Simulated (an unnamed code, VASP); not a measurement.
**C ((7,7) C nanotube) in two plane-wave programs**

One calculation is typed for both programs; each brings its own data sets. How far apart do they land? Of the first pair: The structure shown is the start of the unnamed-code relaxation below; VASP solves that cell, so the two are compared at the walk's first step.

Method: plane waves, with VASP 6.6.1 beside it; PBE, in the unnamed code.

**1. The starting structure**

The cell holds 28 atoms: 28 C. Its edges and angles: a = 16.292 Å, b = 16.265 Å, c = 2.460 Å, α = 90.0°, β = 90.0°, γ = 90.0°. Vacuum lies along a and b. The structure's axis is c.

**2. The unnamed code: relaxation, PBE**

The unnamed code runs on its default PAW (the set named soft_2) files.

The two programs are compared at the cell with which this relaxation starts, whose forces are those of its first step.

File input.yaml:

```yaml
crystal:
  lattice:
    - [16.292, 0.0, 0.0]
    - [0.0, 16.265, 0.0]
    - [0.0, 0.0, 2.4595121467]
  atoms:
    - { symbol: C, position: [0.778366642, 0.586021383, 0.0] }
    - { symbol: C, position: [0.791308667, 0.500014118, 0.0] }
    - { symbol: C, position: [0.208691382, 0.500014118, 0.5] }
    - { symbol: C, position: [0.221633408, 0.414006852, 0.5] }
    - { symbol: C, position: [0.259309529, 0.664386526, 0.5] }
    - { symbol: C, position: [0.318372057, 0.728146459, 0.5] }
    - { symbol: C, position: [0.318372057, 0.271881776, 0.5] }
    - { symbol: C, position: [0.393573027, 0.228392403, 0.5] }
    - { symbol: C, position: [0.478230503, 0.790990424, 0.5] }
    - { symbol: C, position: [0.564822296, 0.784490494, 0.5] }
    - { symbol: C, position: [0.564822296, 0.215537741, 0.5] }
    - { symbol: C, position: [0.645654346, 0.247314645, 0.5] }
    - { symbol: C, position: [0.71354437, 0.698483228, 0.5] }
    - { symbol: C, position: [0.762460043, 0.626618016, 0.5] }
    - { symbol: C, position: [0.762460043, 0.37341022, 0.5] }
    - { symbol: C, position: [0.78805499, 0.456524744, 0.5] }
    - { symbol: C, position: [0.211945059, 0.543503491, 0.0] }
    - { symbol: C, position: [0.237540007, 0.626618016, 0.0] }
    - { symbol: C, position: [0.237540007, 0.37341022, 0.0] }
    - { symbol: C, position: [0.286455679, 0.301545007, 0.0] }
    - { symbol: C, position: [0.354345704, 0.75271359, 0.0] }
    - { symbol: C, position: [0.435177754, 0.784490494, 0.0] }
    - { symbol: C, position: [0.435177754, 0.215537741, 0.0] }
    - { symbol: C, position: [0.521769547, 0.209037811, 0.0] }
    - { symbol: C, position: [0.606427023, 0.771635832, 0.0] }
    - { symbol: C, position: [0.681627993, 0.728146459, 0.0] }
    - { symbol: C, position: [0.681627993, 0.271881776, 0.0] }
    - { symbol: C, position: [0.74069052, 0.335641709, 0.0] }
kpoints:
  mp_grid: { grid: [1, 1, 33] }
scf:
  occupations: { method: fermi_dirac, width: 0.05 }
hamiltonian:
  xc: pbe
relax:
  cell: { fix: [a, b, alpha, beta, gamma] }
  max_steps: 60
```

The run is started by

```console
$ dft run input.yaml --threads 4 --pin off --max-ram 16384MiB --backend cpu --events-out ev --progress --plain --runs-dir out
```

Numbers of over 12 decimals in the logs are rounded to 6 here.

Log:

```text
Engine: dft, aarch64-unknown-linux-gnu
Pseudopotentials: kind: paw
Pseudopotential: C, paw, valence charge 4, recommended cutoff 420 eV (normal), C.paw
Functional definition: PBE
  parameter kappa = 0.804
  parameter beta = 0.066725
  exchange = pbe_x(kappa = kappa, mu = beta*pi^2/3)
  correlation = pbe_c(beta = beta)
Crystal: 28 atoms, lattice volume = 651.745 Å³
Basis set: ecut = 420 eV, 12657 PW (Γ), exchange–correlation on 240×240×36 points (8 copies of the dense FFT grid, shifted against one another)
Bands: 84, of which v1, the nominal top of the filled ones, is band 56 counted from 1 (55 counted from 0)
Symmetry: 4 space group operations
Space group: P21/m (ITA 11), of the structure as read, at distance tolerance 8.7e-5 Å
k-points: 17 of 33
Non-local potential: C, projectors of the file, l = 0: 2, l = 1: 2, l = 2: 1
PAW form: soft (Blöchl's): semilocal exchange-correlation on the pseudo side does not see the compensation charge
PAW one-centre angular grid: C, 110 points (default); XC on 64 Gauss nodes
Initial density: superposition of atomic densities (neutral atoms: chi_scale 0, normalization atom), corrected by the library's trained network
Initial wavefunctions: pseudopotential atomic-orbital guess
Functional: x = pbe(κ = 0.804, μ = 0.219515), c = pbe(β = 0.066725)
SCF iter   1: F=—  HF=-7023.899949 eV  |F-HF|=—  |Δ(HF+E_count)|=         —  Δρ=2.74e-3  dr2=8.49e-2  ethr=1.77e-3  ⟨swp⟩=12.5  Hψ=9427  notcnv=0  defer=209
preconditioner: auto → Resta (q_TF=auto, 2.034 Å⁻¹)  ε∞=2.1  [insulator: Δε(μ)=0.288 eV  Ē_g=14.514 eV  σ=0.050 eV  W_gap=0.89  n_scr=88 (ndim 8)  ℏωp=15.4 eV  f_vac=0.589  D(μ)=0.27/eV (n_scr^D=0)  ε∞_Penn≈2.1  vacuum switching on, ρ_ref=1.5e-2 e/Å³]
SCF iter   2: F=—  HF=-7023.892829 eV  |F-HF|=—  |Δ(HF+E_count)|=   7.12e-3  Δρ=1.26e-3  dr2=7.77e-3  ethr=7.58e-5  ⟨swp⟩=2.2  Hψ=2331  notcnv=0  defer=364
SCF iter   3: F=—  HF=-7023.895068 eV  |F-HF|=—  |Δ(HF+E_count)|=   2.24e-3  Δρ=4.50e-4  dr2=9.79e-4  ethr=6.94e-6  ⟨swp⟩=2.4  Hψ=1866  notcnv=0  defer=364
SCF iter   4: F=—  HF=-7023.898200 eV  |F-HF|=—  |Δ(HF+E_count)|=   3.13e-3  Δρ=5.44e-5  dr2=2.16e-5  ethr=8.74e-7  ⟨swp⟩=3.2  Hψ=2055  notcnv=0  defer=364
SCF iter   5: F=—  HF=-7023.898296 eV  |F-HF|=—  |Δ(HF+E_count)|=   9.59e-5  Δρ=3.72e-5  dr2=4.80e-5  ethr=1.93e-8  ⟨swp⟩=2.4  Hψ=2398  notcnv=0  defer=364
SCF iter   6: F=—  HF=-7023.898289 eV  |F-HF|=—  |Δ(HF+E_count)|=   7.39e-6  Δρ=8.23e-6  dr2=2.36e-6  ethr=1.93e-8  ⟨swp⟩=2.0  Hψ=1626  notcnv=0  defer=364
SCF iter   7: F=—  HF=-7023.898289 eV  |F-HF|=—  |Δ(HF+E_count)|=   7.67e-8  Δρ=4.08e-6  dr2=3.26e-7  ethr=2.11e-9  ⟨swp⟩=2.0  Hψ=1624  notcnv=0  defer=364
SCF iter   8: F=-7023.898289 eV  HF=-7023.898289 eV  |F-HF|=4.44e-9  |Δ(HF+E_count)|=   2.67e-7  Δρ=1.06e-6  dr2=1.55e-8  ethr=8.93e-11  ⟨swp⟩=4.0  Hψ=4124  notcnv=0
SCF 1 converged in 8 iterations: F = -7023.898289 eV  dr2 = 1.55e-8
  greatest PAW one-centre occupation: 0.675 electrons in one spin orbital (limit 2), on the C atom at site 23 (counted from 0), in its partial waves of l = 0
relax step   1: F+E_penalty+E_count = -7023.89828910 eV  Δ(F+E_penalty+E_count) = +0.000e0 eV  max|allowed force component| = 1.103e-1 eV/Å  Δτ_max = 0.0000 Å  P = +1.746 GPa  Ω = 651.745 Å³  fix = [a, b, alpha, beta, gamma]  reactions: a +1.770, b +1.769 GPa; gamma -0.000 GPa/rad  (8 SCF iters, dr2 threshold 1.00e-7 eV, accepted)
[...]
relax step   4: F+E_penalty+E_count = -7023.96496132 eV  Δ(F+E_penalty+E_count) = -4.926e-5 eV  max|allowed force component| = 7.621e-3 eV/Å  Δτ_max = 0.0009 Å  P = -0.005 GPa  Ω = 653.547 Å³  energy of the carried Pulay correction = -2.328e-3 eV  fix = [a, b, alpha, beta, gamma]  reactions: a -0.017, b -0.017 GPa; gamma -0.001 GPa/rad  (6 SCF iters, dr2 threshold 1.98e-8 eV, accepted)
[...]
relax step   5: F+E_penalty+E_count = -7023.96731946 eV  Δ(F+E_penalty+E_count) = -2.358e-3 eV  max|allowed force component| = 7.828e-3 eV/Å  Δτ_max = 0.0000 Å  P = +0.001 GPa  Ω = 653.547 Å³  fix = [a, b, alpha, beta, gamma]  reactions: a -0.006, b -0.006 GPa; gamma -0.000 GPa/rad  stress off target by 1.54e-2 GPa on what of the cell is left free  SCF on the basis re-selected at this cell (its energy is not comparable with the rows above)  (6 SCF iters)
basis re-selected at this cell: Δ(F+E_penalty+E_count) = -2.358e-3 eV, ΔP = +0.006 GPa vs the last step (what re-selecting the basis moved, of the pressure what is left beyond the Pulay correction that the steps carried, after the strain that the cell walked since its last selection, with what the two solves' SCF thresholds leave and, on support functions, any second-order correction that the steps lacked; it is no m [...]
SCF converged after 6 iterations
Free energy (F): -7023.967319 eV
Harris-Foulkes:  -7023.967319 eV  (|F-HF|=4.55e-12)
Internal energy: -7023.963262 eV  (E = F + TS)
E sigma→0 (E₀):  -7023.965291 eV
Entropy (-TS):   -0.004057 eV (-0.145 meV/atom)
Fermi energy:    0.043639 eV
--- Per-component energies (eV) ---
  E_band       = -1026.146019
  E_kinetic    = 2540.954010
  E_local      = -22048.299711  (includes V_loc(G=0)·N_el)
  E_nonlocal   = 763.520224
  E_hartree    = 9784.383910
  E_xc         = -1341.926420
  E_vxc        = -1661.158197  (∫ρ·V_xc dr)
  E_paw        = -2781.171870  (= ΣΔE_a)
  E_vpaw       = -189.930933  (= ΣTr[D̂ρ^β])
  E_aug_tail   = 0.000211  (compensation charges beyond the density's cutoff)
  E_ewald      = 6058.576383
  E_smearing   = -0.004057  (= −TS)
  E_closure    = 0.000000  (closes the sum)
  Σ components = -7023.967319   (vs F -7023.967319, Δ=0.00e0)
--- Forces (eV/Å), atoms counted from 1 ---
  atom   1  C      0.00202793    -0.00743865     0.00000000
  atom   2  C     -0.00014777     0.00782797     0.00000000
  atom   3  C      0.00014777    -0.00782797     0.00000000
  atom   4  C     -0.00202793     0.00743865     0.00000000
  atom   5  C      0.00448583     0.00620231     0.00000000
  atom   6  C     -0.00567073    -0.00475941     0.00000000
  atom   7  C      0.00622514    -0.00462422     0.00000000
  atom   8  C     -0.00700569     0.00299884     0.00000000
  atom   9  C      0.00759158     0.00027765     0.00000000
  atom  10  C     -0.00742585     0.00140223     0.00000000
  atom  11  C      0.00734699     0.00198754     0.00000000
  atom  12  C     -0.00677765    -0.00365069     0.00000000
  atom  13  C      0.00497926    -0.00569372     0.00000000
  atom  14  C     -0.00355381     0.00686715     0.00000000
  atom  15  C      0.00309847     0.00701421     0.00000000
  atom  16  C     -0.00138264    -0.00765364     0.00000000
  atom  17  C      0.00138264     0.00765364     0.00000000
  atom  18  C     -0.00309847    -0.00701421     0.00000000
  atom  19  C      0.00355381    -0.00686715     0.00000000
  atom  20  C     -0.00497926     0.00569372     0.00000000
  atom  21  C      0.00677765     0.00365069     0.00000000
  atom  22  C     -0.00734699    -0.00198754     0.00000000
  atom  23  C      0.00742585    -0.00140223     0.00000000
  atom  24  C     -0.00759158    -0.00027765     0.00000000
  atom  25  C      0.00700569    -0.00299884     0.00000000
  atom  26  C     -0.00622514     0.00462422     0.00000000
  atom  27  C      0.00567073     0.00475941     0.00000000
  atom  28  C     -0.00448583    -0.00620231     0.00000000
  max |Σ_I F_I| component: 8.67e-19 eV/Å
--- Stress (GPa, compression-positive) ---
       -0.005897       0.000354       0.000000
        0.000354      -0.005992       0.000000
        0.000000       0.000000       0.015363
  P = ⅓ Tr σ = 0.0012 GPa (0.012 kbar)
--- Relaxed structure (4 steps of the walk, 4 accepted, 1 SCFs on fresh bases) ---
  F+E_penalty+E_count = -7023.96731946 eV   max|allowed force component| = 7.828e-3 eV/Å   (the final SCF, on the basis selected at the relaxed cell)
  cell:  # Å, volume = 653.5469 Å³
    - [16.292, 0, 0.0]
    - [0, 16.265, 0.0]
    - [0.0, 0.0, 2.466314]
  atoms:
    - { symbol: C, position: [0.780661, 0.586715, 0.0] }
    - { symbol: C, position: [0.793690, 0.500035, 0.0] }
    - { symbol: C, position: [0.206310, 0.499994, 0.500000] }
    - { symbol: C, position: [0.219339, 0.413313, 0.500000] }
    - { symbol: C, position: [0.257365, 0.665772, 0.500000] }
    - { symbol: C, position: [0.316878, 0.730038, 0.500000] }
    - { symbol: C, position: [0.316872, 0.269948, 0.500000] }
    - { symbol: C, position: [0.392650, 0.226102, 0.500000] }
    - { symbol: C, position: [0.478090, 0.793455, 0.500000] }
    - { symbol: C, position: [0.565358, 0.786906, 0.500000] }
    - { symbol: C, position: [0.565364, 0.213141, 0.500000] }
    - { symbol: C, position: [0.646818, 0.245186, 0.500000] }
    - { symbol: C, position: [0.715335, 0.700131, 0.500000] }
    - { symbol: C, position: [0.764615, 0.627694, 0.500000] }
    - { symbol: C, position: [0.764605, 0.372378, 0.500000] }
    - { symbol: C, position: [0.790402, 0.456140, 0.500000] }
    - { symbol: C, position: [0.209598, 0.543888, 0.0] }
    - { symbol: C, position: [0.235395, 0.627650, 0.0] }
    - { symbol: C, position: [0.235385, 0.372335, 0.0] }
    - { symbol: C, position: [0.284665, 0.299897, 0.0] }
    - { symbol: C, position: [0.353182, 0.754843, 0.0] }
    - { symbol: C, position: [0.434636, 0.786887, 0.0] }
    - { symbol: C, position: [0.434642, 0.213122, 0.0] }
    - { symbol: C, position: [0.521910, 0.206573, 0.0] }
    - { symbol: C, position: [0.607350, 0.773926, 0.0] }
    - { symbol: C, position: [0.683128, 0.730080, 0.0] }
    - { symbol: C, position: [0.683122, 0.269991, 0.0] }
    - { symbol: C, position: [0.742635, 0.334256, 0.0] }
```

Run time: 98 s. Hardware: 4 threads of Arm Neoverse V1, shared host; peak memory 1.9 GiB.

In the SCF lines HF is the Harris–Foulkes energy and dr2 the Hartree energy of the density residual, in eV; the loop may stop once dr2 is under the threshold and the program's other checks hold. Hψ counts applications of the Hamiltonian.

[end of part 1 of 3]

[Lines on the potential files, build, host, timing and source positions are cut from VASP's logs without a mark.]

[Logs are printed without paths, hosts, clocks, repeated set-up lines and the standing remarks that a program may print on its own settings, such as how far it seeks lower states.]

[Hosts, paths, dates, database ids (printed as entryN), source tags and the programs' standing remarks are cut or masked in the printed files.]

[VASP runs that did not converge can be left out without a line of their own.]
